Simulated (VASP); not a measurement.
# K3Ba (Pm-3m) in VASP: further runs

K3Ba is run at these levels: PBEsol; tasks: single point, relaxation of cell and atoms.

Everything below comes from runs of VASP 6.6.1. Logs are shortened: lines on timing, memory, paths and dates and some standing lists are left out, and cuts for length are marked.

## (1) The cell of the first run

Symmetry: Pm-3m, No. 221, cubic system. The conventional cell has a = 8.618 Å, b = 8.618 Å, c = 8.618 Å, α = 90.00°, β = 90.00°, γ = 90.00°. Within 5.7 Å of Ba (site symmetry m-3m) lie 6 K at 4.31 Å. K (site symmetry 4/mmm) has 2 Ba at 4.31 Å within 5.7 Å.

## (2) Single point, PBEsol

Input file INCAR:

```
SYSTEM = K3Ba
PREC = Accurate ; ENCUT = 500
EDIFF = 1E-6 ; ISMEAR = -1
SIGMA = 0.05 ; LREAL = .FALSE.
LASPH = .TRUE. ; NELM = 120
ALGO = Normal ; ISIF = 2
LWAVE = .FALSE. ; LCHARG = .FALSE.
GGA = PS ; NBANDS = 26
GGA_COMPAT = .FALSE.
```

Input file KPOINTS:

```
Automatic mesh
0
G
  3 3 3
  0 0 0
```

Input file POSCAR:

```
K3Ba
1.0
    8.6182890786      0.0000000000      0.0000000000
    0.0000000000      8.6182890786      0.0000000000
    0.0000000000      0.0000000000      8.6182890786
Ba K
1 3
Direct
    0.0000000000      0.0000000000      0.0000000000
    0.5000000000      0.0000000000      0.0000000000
    0.0000000000      0.0000000000      0.5000000000
    0.0000000000      0.5000000000      0.0000000000
```

Potentials or basis: VASP PAW PBE potentials, release 64 (Ba_sv, K_sv).

Launch:

```console
$ cat potpaw_PBE.64/Ba_sv/POTCAR potpaw_PBE.64/K_sv/POTCAR > POTCAR
$ mpirun -np 1 vasp_std > vasp.out
```

OUTCAR:

```text
SYSTEM = K3Ba
   PREC = Accurate
   ENCUT = 500
   EDIFF = 1E-6
   ISMEAR = -1
   LREAL = .FALSE.
   LASPH = .TRUE.
   NELM = 120
   ISIF = 2
   GGA = PS

 ion  position               nearest neighbor table
   1  0.000  0.000  0.000-
   2  0.500  0.000  0.000-
   3  0.000  0.000  0.500-
   4  0.000  0.500  0.000-

  LATTYP: Found a simple cubic cell.
 ALAT       =     8.6182890786

  Lattice vectors:

 A1 = (   8.6182890786,   0.0000000000,   0.0000000000)
 A2 = (   0.0000000000,   8.6182890786,   0.0000000000)
 A3 = (   0.0000000000,   0.0000000000,   8.6182890786)

Analysis of symmetry for initial positions (statically):
=====================================================================
 Subroutine PRICEL returns:
 Original cell was already a primitive cell.

 Routine SETGRP: Setting up the symmetry group for a
 simple cubic supercell.

 Subroutine GETGRP returns: Found 48 space group operations
 (whereof 48 operations were pure point group operations)
 out of a pool of 48 trial point group operations.

The static configuration has the point symmetry O_h .

Analysis of symmetry for dynamics (positions and initial velocities):
=====================================================================
 Subroutine PRICEL returns:
 Original cell was already a primitive cell.

 Routine SETGRP: Setting up the symmetry group for a
 simple cubic supercell.

 Subroutine GETGRP returns: Found 48 space group operations
 (whereof 48 operations were pure point group operations)
 out of a pool of 48 trial point group operations.

The dynamic configuration has the point symmetry O_h .

 Subroutine INISYM returns: Found 48 space group operations
 (whereof 48 operations are pure point group operations),
 and found     1 'primitive' translations

----------------------------------------------------------------------------------------

                                     Primitive cell

  volume of cell :     640.1226

  direct lattice vectors                    reciprocal lattice vectors
     8.618289079  0.000000000  0.000000000     0.116032311  0.000000000  0.000000000
     0.000000000  8.618289079  0.000000000     0.000000000  0.116032311  0.000000000
     0.000000000  0.000000000  8.618289079     0.000000000  0.000000000  0.116032311

  length of vectors
     8.618289079  8.618289079  8.618289079     0.116032311  0.116032311  0.116032311

  position of ions in fractional coordinates (direct lattice)
     0.000000000  0.000000000  0.000000000
     0.500000000  0.000000000  0.000000000
     0.000000000  0.000000000  0.500000000
     0.000000000  0.500000000  0.000000000

  ion indices of the primitive-cell ions
   primitive index   ion index
                 1           1
                 2           2
                 3           3
                 4           4

----------------------------------------------------------------------------------------

 KPOINTS: Automatic mesh

Automatic generation of k-mesh.
 Grid dimensions read from file:
 generate k-points for:    3    3    3

 Generating k-lattice:

  Cartesian coordinates                     Fractional coordinates (reciprocal lattice)
     0.038677437  0.000000000  0.000000000     0.333333333  0.000000000  0.000000000
     0.000000000  0.038677437  0.000000000     0.000000000  0.333333333  0.000000000
     0.000000000  0.000000000  0.038677437     0.000000000  0.000000000  0.333333333

  Length of vectors
     0.038677437  0.038677437  0.038677437

  Shift w.r.t. Gamma in fractional coordinates (k-lattice)
     0.000000000  0.000000000  0.000000000

 Subroutine IBZKPT returns following result:
 ===========================================

 Found      4 irreducible k-points:

 Following reciprocal coordinates:
            Coordinates               Weight
  0.000000  0.000000  0.000000      1.000000
  0.333333  0.000000  0.000000      6.000000
  0.333333  0.333333  0.000000     12.000000
  0.333333  0.333333  0.333333      8.000000
   k-points           NKPTS =      4   k-points in BZ     NKDIM =      4   number of bands    NBANDS=     26
   number of dos      NEDOS =    301   number of ions     NIONS =      4
   total plane-waves  NPLWV = 262144
   dimension x,y,z NGX =    64 NGY =   64 NGZ =   64
   dimension x,y,z NGXF=   128 NGYF=  128 NGZF=  128
   ions per type =               1   3
   NGX,Y,Z   is equivalent  to a cutoff of  12.35, 12.35, 12.35 a.u.
   NGXF,Y,Z  is equivalent  to a cutoff of  24.69, 24.69, 24.69 a.u.
 SYSTEM =  K3Ba
   PREC   = accura    normal or accurate (medium, high low for compatibility)
   ISTART =      0    job   : 0-new  1-cont  2-samecut
   ICHARG =      2    charge: 1-file 2-atom 10-const
   ISPIN  =      1    spin polarized calculation?
   LNONCOLLINEAR =      F non collinear calculations
   LSORBIT =      F    spin-orbit coupling
   LASPH  =      T    aspherical Exc in radial PAW
   ENCUT  =  500.0 eV  36.75 Ry    6.06 a.u.  15.71 15.71 15.71*2*pi/ulx,y,z
   NELM   =    120;   NELMIN=  2; NELMDL= -5     # of ELM steps
   EDIFF  = 0.1E-05   stopping-criterion for ELM
   LREAL  =      F    real-space projection
   EDIFFG = 0.1E-04   stopping-criterion for IOM
   NSW    =      0    number of steps for IOM
   IBRION =     -1    ionic relax: 0-MD 1-quasi-New 2-CG
   NFREE  =      0    steps in history (QN), initial steepest desc. (CG)
   ISIF   =      2    stress and relaxation
   ISYM   =      2    0-nonsym 1-usesym 2-fastsym
   POTIM  = 0.5000    time-step for ionic-motion
   TEBEG  =    0.0;   TEEND  =   0.0 temperature during run
   PSTRESS=    0.0 pullay stress
   NELECT =      37.0000    total number of electrons
   NUPDOWN=      -1.0000    fix difference up-down
   EMIN   =  10.00;   EMAX   =-10.00  energy-range for DOS
   EFERMI =   0.00;   METHOD = LEGACY
   ISMEAR =    -1;   SIGMA  =   0.05  broadening in eV -4-tet -1-fermi 0-gaus
   EFERMI_NEDOS =   21; number of points for ismear=-14 and -15
   IALGO  =     38    algorithm
   IMIX   =      4    mixing-type and parameters
     AMIX     =   0.40;   BMIX     =  1.00
     AMIX_MAG =   1.60;   BMIX_MAG =  1.00
  volume/ion in A,a.u.               =     160.03      1079.94
  Fermi-wavevector in a.u.,A,eV,Ry     =   0.632977  1.196152  5.451302  0.400659
  Thomas-Fermi vector in A             =   1.696476
   LORBIT       =      0    0 simple, 1 ext, 2 COOP (PROOUT), +10 PAW based schemes
   GGA     = PS    functional components
   LHFCALC =     F    Hartree Fock is set to
   AEXX    =    0.0000 exact exchange contribution
   IVDW    =     0    specifies the selected vdW correction
   LEPSILON=     F    determine dielectric tensor
   LRPA    =     F    only Hartree local field effects (RPA)
 non-spin polarized calculation
  energy-cutoff  :      500.00
  volume of cell :      640.12
 maximum number of plane-waves:     16290
 NGX is ok and might be reduce to    64
   NGX = 31   NGY = 31   NGZ = 31

 number of electron      37.0000006 magnetization

 Free energy of the ion-electron system (eV)
  ---------------------------------------------------
  ext. energy  EPLUGINS =         0.00000000
  ---------------------------------------------------
  free energy    TOTEN  =        -3.00736624 eV

  energy without entropy =       -2.91312804  energy(sigma->0) =       -2.96024714

 E-fermi :  -1.2426     XC(G=0):  -3.9911

 val. band max:       -1.2723122555   @ k =   0.3333   0.3333   0.3333
 cond. band min:      -1.2221950738   @ k =   0.0000   0.0000   0.0000
 fundamental gap:      0.0501171816
 Fermi energy:        -1.2425753381

 k-point     1 :       0.0000    0.0000    0.0000
  band No.  band energies     occupation
      1     -33.4844      2.00000
      2     -33.4844      2.00000
      3     -33.4844      2.00000
      4     -31.4284      2.00000
      5     -17.0358      2.00000
      6     -17.0358      2.00000
[... 18 lines left out ...]
     25      -0.4233      0.00000
     26      -0.1038      0.00000

 k-point     2 :       0.3333    0.0000    0.0000
  band No.  band energies     occupation
      1     -33.4844      2.00000
      2     -33.4844      2.00000
      3     -33.4844      2.00000
      4     -31.4284      2.00000
      5     -17.0355      2.00000
      6     -17.0355      2.00000
[... 18 lines left out ...]
     25      -0.3120      0.00000
     26       0.2640      0.00000

 k-point     3 :       0.3333    0.3333    0.0000
  band No.  band energies     occupation
      1     -33.4844      2.00000
      2     -33.4844      2.00000
      3     -33.4844      2.00000
      4     -31.4284      2.00000
      5     -17.0353      2.00000
      6     -17.0268      2.00000
[... 18 lines left out ...]
     25      -0.2151      0.00000
     26       0.6491      0.00000

 k-point     4 :       0.3333    0.3333    0.3333
  band No.  band energies     occupation
      1     -33.4844      2.00000
      2     -33.4844      2.00000
      3     -33.4844      2.00000
      4     -31.4285      2.00000
      5     -17.0271      2.00000
      6     -17.0253      2.00000
[... 18 lines left out ...]
     25      -0.4689      0.00000
     26       0.6743      0.00000

------------------------ aborting loop because EDIFF is reached ----------------------------------------

  FORCE on cell =-STRESS in cart. coord.  units (eV):
  Direction    XX          YY          ZZ          XY          YZ          ZX
  --------------------------------------------------------------------------------------
  -------------------------------------------------------------------------------------
  Total       -0.0055169     -0.0055169     -0.0055169      0.0000000     -0.0000000     -0.0000000
  in kB       -0.0138085     -0.0138085     -0.0138085      0.0000000     -0.0000000     -0.0000000
  external PRESSURE =      -0.0138085 kB  Pullay stress =       0.0000000 kB

 VOLUME and BASIS-vectors are now :
 -----------------------------------------------------------------------------
  energy-cutoff  :      500.00
  volume of cell :      640.12
      direct lattice vectors                 reciprocal lattice vectors
     8.618289079  0.000000000  0.000000000     0.116032311  0.000000000  0.000000000
     0.000000000  8.618289079  0.000000000     0.000000000  0.116032311  0.000000000
     0.000000000  0.000000000  8.618289079     0.000000000  0.000000000  0.116032311

 POSITION                                       TOTAL-FORCE (eV/Angst)
 -----------------------------------------------------------------------------------
      0.00000      0.00000      0.00000         0.000000      0.000000      0.000000
      4.30914      0.00000      0.00000         0.000000      0.000000      0.000000
      0.00000      0.00000      4.30914         0.000000      0.000000      0.000000
      0.00000      4.30914      0.00000         0.000000      0.000000      0.000000
 -----------------------------------------------------------------------------------
    total drift:                                0.000000      0.000000      0.000000

  FREE ENERGIE OF THE ION-ELECTRON SYSTEM (eV)
  ---------------------------------------------------
  free  energy   TOTEN  =        -3.0073662427 eV

  energy  without entropy=       -2.9131280382  energy(sigma->0) =       -2.96024714
```

Run time: 2 min. Hardware: 1 thread of Intel Xeon (Emerald Rapids), shared host; peak memory 0.56 GiB.

What came out:

| Item | Value |
| --- | --- |
| Free energy | -3.0074 eV |
| Pressure | 0.0 GPa |
| Band gap on the k mesh | zero (an odd number of electrons rules out a gap without spin polarisation) |

Caveat: the PAW data sets were made with another functional, which shifts forces and pressure a little; spin-orbit coupling is left out, which moves the levels of the heavy elements.

## (3) Relaxation of cell and atoms, PBEsol

This run uses another cell than the first one, of 70.58 Å³/atom.

Input file INCAR:

```
SYSTEM = K3Ba
  PREC = Accurate
  ENCUT = 500
  EDIFF = 1E-7
  ISMEAR = -1
  SIGMA = 0.05
  LREAL = .False.
  LASPH = .True.
  NELM = 120
  ALGO = Normal
  ISIF = 3
  LWAVE = .False.
  LCHARG = .False.
  GGA = PS
  IBRION = 2
  NSW = 80
  EDIFFG = -0.02
  GGA_COMPAT = .False.
  NELMIN = 4
```

Input file KPOINTS:

```
Automatic mesh
0
Gamma
  3 3 3
  0 0 0
```

Input file POSCAR:

```
K3Ba
1.0
    6.5600000000      0.0000000000      0.0000000000
    0.0000000000      6.5600000000      0.0000000000
    0.0000000000      0.0000000000      6.5600000000
Ba K
1 3
Direct
    0.0000000000      0.0000000000      0.0000000000
    0.0000000000      0.5000000000      0.5000000000
    0.5000000000      0.0000000000      0.5000000000
    0.5000000000      0.5000000000      0.0000000000
```

Potentials or basis: VASP PAW PBE potentials, release 64 (Ba_sv, K_sv).

Launch:

```console
$ cat potpaw_PBE.64/Ba_sv/POTCAR potpaw_PBE.64/K_sv/POTCAR > POTCAR
$ mpirun -np 1 vasp_std > vasp.out
```

Run time: 96 s. Hardware: 1 thread of Intel Xeon 8481C, shared host; peak memory 0.34 GiB.

The run converged. Its results:

```
Free energy                           : -4.9995 eV
Relaxed volume                        : 69.48 Å³/atom
Relaxed cell                          : a = 6.526 Å, b = 6.526 Å, c = 6.526 Å, α = 90.00°, β = 90.00°, γ = 90.00°
Space group after relaxing (to 0.1 Å) : Pm-3m (No. 221)
Energy gained by relaxing             : 0.3 meV/atom
Ionic steps                           : 3
Pressure after relaxing               : 0.0 GPa
Band gap on the k mesh                : zero (an odd number of electrons rules out a gap without spin polarisation)
```

The path:
```
step  energy change (eV)  largest force (eV/Å)  pressure (GPa)  volume (Å³)
   1              0.0000                0.0000           -0.08       282.30
   2             -0.0006                0.0000           -0.06       280.86
   3             -0.0012                0.0000           -0.01       277.94
```

Final structure:
```cif
data_structure
_symmetry_space_group_name_H-M 'P 1'
_symmetry_Int_Tables_number 1
_cell_length_a 6.5260
_cell_length_b 6.5260
_cell_length_c 6.5260
_cell_angle_alpha 90.000
_cell_angle_beta 90.000
_cell_angle_gamma 90.000
_cell_volume 277.94
loop_
_atom_site_label
_atom_site_type_symbol
_atom_site_fract_x
_atom_site_fract_y
_atom_site_fract_z
_atom_site_occupancy
Ba1 Ba 0.00000 0.00000 0.00000 1
K1 K 0.00000 0.50000 0.50000 1
K2 K 0.50000 0.00000 0.50000 1
K3 K 0.50000 0.50000 0.00000 1
```

Levels at points of the mesh, in eV from the Fermi level:
```tsv
k point	band 15	band 16	band 17	band 18	band 19	band 20
(0.00, 0.00, 0.00)	-14.85	-14.85	-2.30	0.07	0.07	1.07
```

Caveat: the PAW data sets were made with another functional, which shifts forces and pressure a little; spin-orbit coupling is left out, which moves the levels of the heavy elements.

## (4) Relaxation of cell and atoms, PBEsol

This run uses another cell than the first one, of 91.77 Å³/atom.

Input file INCAR:

```
SYSTEM = K3Ba
  ALGO = Normal
  EDIFF = 1E-7
  EDIFFG = -0.02
  ENCUT = 500
  GGA = PS
  GGA_COMPAT = .False.
  IBRION = 2
  ISIF = 3
  ISMEAR = -1
  LASPH = .True.
  LCHARG = .False.
  LREAL = .False.
  LWAVE = .False.
  NELM = 120
  NELMIN = 4
  NSW = 80
  PREC = Accurate
  SIGMA = 0.05
```

Input file KPOINTS:

```
k-points
0
Gamma
  3 3 3
  0 0 0
```

Input file POSCAR:

```
K3Ba
1.0
    7.1600000000      0.0000000000      0.0000000000
    0.0000000000      7.1600000000      0.0000000000
    0.0000000000      0.0000000000      7.1600000000
Ba K
1 3
Direct
    0.0000000000      0.0000000000      0.0000000000
    0.5000000000      0.0000000000      0.0000000000
    0.0000000000      0.0000000000      0.5000000000
    0.0000000000      0.5000000000      0.0000000000
```

Launch:

```console
$ cat potpaw_PBE.64/Ba_sv/POTCAR potpaw_PBE.64/K_sv/POTCAR > POTCAR
$ mpirun -np 1 vasp_std > vasp.out
```

Run time: 4.6 min. Hardware: 1 thread of Intel Xeon 8481C, shared host; peak memory 0.42 GiB.

Results (log left out):

```
Free energy                           : -2.9942 eV
Relaxed volume                        : 157.96 Å³/atom
Relaxed cell                          : a = 8.581 Å, b = 8.581 Å, c = 8.581 Å, α = 90.00°, β = 90.00°, γ = 90.00°
Space group after relaxing (to 0.1 Å) : Pm-3m (No. 221)
Energy gained by relaxing             : 217.9 meV/atom
Ionic steps                           : 5
Pressure after relaxing               : 0.0 GPa
Band gap on the k mesh                : zero (an odd number of electrons rules out a gap without spin polarisation)
```

Step by step:
| step | energy change (eV) | largest force (eV/Å) | pressure (GPa) | volume (Å³) |
| --- | --- | --- | --- | --- |
| 1 | 0.0000 | 0.0000 | 1.42 | 367.06 |
| 2 | -0.3369 | 0.0000 | 0.99 | 412.09 |
| 3 | -0.8408 | 0.0000 | 0.17 | 568.96 |
| 4 | -0.8708 | 0.0000 | 0.02 | 622.60 |
| 5 | -0.8714 | 0.0000 | 0.00 | 631.83 |

Final structure:
```xyz
4
Lattice="8.5809 0.0000 0.0000 0.0000 8.5809 0.0000 0.0000 0.0000 8.5809" Properties=species:S:1:pos:R:3 pbc="T T T"
Ba    0.0000    0.0000    0.0000
K     4.2905    0.0000    0.0000
K     0.0000    0.0000    4.2905
K     0.0000    4.2905    0.0000
```

Levels at points of the mesh, in eV from the Fermi level:
| k point | band 15 | band 16 | band 17 | band 18 | band 19 | band 20 | band 21 | band 22 |
| --- | --- | --- | --- | --- | --- | --- | --- | --- |
| (0.00, 0.00, 0.00) | -15.28 | -15.28 | -1.65 | 0.02 | 0.02 | 0.59 | 0.59 | 0.59 |

Caveat: the volume moved by over 15 % at a fixed basis, so the end points are rough; the PAW data sets were made with another functional, which shifts forces and pressure a little; spin-orbit coupling is left out, which moves the levels of the heavy elements.

## (5) Single point, PBEsol

Input file INCAR:

```
ALGO = Normal
EDIFF = 1E-6
ENCUT = 500
GGA = PS
GGA_COMPAT = F
ISIF = 2
ISMEAR = -1
LASPH = T
LCHARG = T
LELF = T
LREAL = F
LVHAR = T
LWAVE = F
NBANDS = 26
NELM = 120
PREC = Accurate
SIGMA = 0.05
```

Input file KPOINTS:

```
k-points
0
Gamma
  2 2 2
```

Input file POSCAR:

```
K3Ba
1.0
    8.6182890786      0.0000000000      0.0000000000
    0.0000000000      8.6182890786      0.0000000000
    0.0000000000      0.0000000000      8.6182890786
Ba K
1 3
Direct
    0.0000000000      0.0000000000      0.0000000000
    0.5000000000      0.0000000000      0.0000000000
    0.0000000000      0.0000000000      0.5000000000
    0.0000000000      0.5000000000      0.0000000000
```

Launch:

```console
$ cat potpaw_PBE.64/Ba_sv/POTCAR potpaw_PBE.64/K_sv/POTCAR > POTCAR
$ mpirun -np 1 vasp_std > vasp.out
```

Wall time 91 s (1 thread of Intel Xeon (Emerald Rapids), shared host); peak memory 0.56 GiB.

Results (log left out):

```yaml
Free_energy: -3.1254 eV
Pressure: 0.0 GPa
Band_gap_on_the_k_mesh: zero (an odd number of electrons rules out a gap without spin polarisation)
```

Levels at points of the mesh, in eV from the Fermi level:
```
           k point  band 14  band 15  band 16  band 17  band 18  band 19  band 20  band 21
(0.00, 0.00, 0.00)   -15.41   -15.41   -15.41    -1.64     0.00     0.00     0.55     0.55
(0.50, 0.00, 0.00)   -15.43   -15.41   -15.41    -1.42    -0.31     0.05     0.49     0.49
(0.50, 0.50, 0.00)   -15.43   -15.43   -15.41    -1.16    -0.15    -0.15     0.27     0.35
(0.50, 0.50, 0.50)   -15.43   -15.43   -15.43    -0.84     0.00     0.00     0.00     0.34
```

Caveat: the k points lie up to 0.36 Å⁻¹ apart, too coarse for converged energies and pressures of a metal; the PAW data sets were made with another functional, which shifts forces and pressure a little; spin-orbit coupling is left out, which moves the levels of the heavy elements.

## (6) Overview

```csv
task,cell,k mesh,gap on the mesh (eV),pressure (GPa),relaxed volume (Å³/atom)
single point,"a = 8.618 Å, 4 atoms, atomic positions A",3 × 3 × 3,none,0.0,-
relaxation of cell and atoms,"relaxed from a = 6.560 Å, 4 atoms, atomic positions B",3 × 3 × 3,none,0.0,69.48
relaxation of cell and atoms,"relaxed from a = 7.160 Å, 4 atoms, atomic positions A",3 × 3 × 3,none,0.0,157.96
single point,"a = 8.618 Å, 4 atoms, atomic positions A",2 × 2 × 2,none,0.0,-
```

Alike in all rows: level PBEsol; potentials or basis VASP PAW PBE potentials, release 64 (Ba_sv, K_sv); no spin polarisation; cutoff (eV) 500; smearing fermi-dirac 0.05 eV.

Caveats: some runs use coarse meshes; the PAW data sets were made with another functional, which shifts forces and pressure a little; spin-orbit coupling is left out, which moves the levels of the heavy elements; the volume moved by over 15 % at a fixed basis, so the end points are rough (at least some runs).

Absolute energies hang on the potentials; compare differences alone.

The gap in the log of VASP goes by the Fermi energy; the results here count the filled bands.